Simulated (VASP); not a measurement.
Data:

```xyz
3
Lattice="0.0000 3.1802 3.1802 3.1802 0.0000 3.1802 3.1802 3.1802 0.0000" Properties=species:S:1:pos:R:3 pbc="T T T"
Mg     1.5901     1.5901     1.5901
Mg     4.7702     4.7702     4.7702
Si     0.0000     3.1802     3.1802
```

These are PBE GGA, VASP's PBE PAW potentials (set 64) (plane waves; VASP) values and carry that method's errors. Run with 480 eV cut-off, 8×8×8 Γ-centred mesh, Gaussian smearing of 0.050 eV, potentials Mg Si.

Stress in GPa, positive for a compressed cell; the cube axes lie along x, y and z, and the ions stay on their sites.

```csv
strain,σxx,σyy,σzz
none,-0.02,-0.02,-0.02
"εxx = +1.0 %, εyy = +1.0 %",-1.36,-1.36,-0.46
"εxx = -1.5 %, εyy = -1.5 %",2.23,2.23,0.76
εzz = +1.5 %,-0.35,-0.35,-1.72
```

### Question
Fit C11 and C12 to these rows, and predict the stress for εyy = -3.0 %.

### Answer
Least squares on Δσ_i = −C11 ε_i − C12 (ε_j + ε_k) over all components shown gives C11 = 119 GPa and C12 = 25 GPa, and so σxx, σyy, σzz = 0.72, 3.54, 0.72 GPa. The run gave 0.79, 3.69, 0.79 GPa; the difference holds the non-linear terms and numerical noise.

Left out are shears, moved atoms, failed runs and, from the fit, strains over 2.5 %.

The compound is Mg2Si in the antifluorite structure.
